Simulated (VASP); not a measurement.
OSZICAR of a VASP run on As (a7):

File OSZICAR:
```
       N       E                     dE             d eps       ncg     rms          rms(c)
DAV:   1     0.249719227033E+02    0.24972E+02   -0.37384E+03  5084   0.746E+02
DAV:   2    -0.866811938399E+01   -0.33640E+02   -0.32625E+02  7842   0.112E+02
DAV:   3    -0.967262589260E+01   -0.10045E+01   -0.10016E+01  5942   0.233E+01
DAV:   4    -0.967750951410E+01   -0.48836E-02   -0.48825E-02  6393   0.170E+00
DAV:   5    -0.967752135964E+01   -0.11846E-04   -0.11845E-04  5829   0.731E-02    0.333E+00
DAV:   6    -0.965852332711E+01    0.18998E-01   -0.74721E-03  5639   0.625E-01    0.199E+00
DAV:   7    -0.964889746050E+01    0.96259E-02   -0.15979E-02  5481   0.950E-01    0.719E-02
DAV:   8    -0.964902487982E+01   -0.12742E-03   -0.79311E-04  5286   0.209E-01    0.301E-02
DAV:   9    -0.964907781723E+01   -0.52937E-04   -0.77507E-05  5997   0.687E-02    0.133E-02
DAV:  10    -0.964908067221E+01   -0.28550E-05   -0.64737E-06  5713   0.185E-02    0.398E-03
DAV:  11    -0.964908132828E+01   -0.65606E-06   -0.17027E-06  4991   0.106E-02
   1 F= -.96490813E+01 E0= -.96490790E+01  d E =-.689198E-05
```

### Question
Which electronic solver shows in the log?

### Answer
It is blocked Davidson (ALGO = Normal, or the opening steps of other solvers). The INCAR had ALGO = Normal.

### Question
Can the final energy be trusted as converged?

### Answer
The run converged. It stopped with EDIFF = 1E-6, NELM = 100 (AM05 GGA, plane waves, VASP's PBE PAW potentials (set 64)).

The crystal is As in the a7 structure with the cell strained away from rhombohedral and one atom moved slightly off its ideal site, which leaves the symmetry C2/m. The cell was not relaxed at this level. The run is one of a series of settings (GGA = AM against the base run), some of them coarse on purpose.
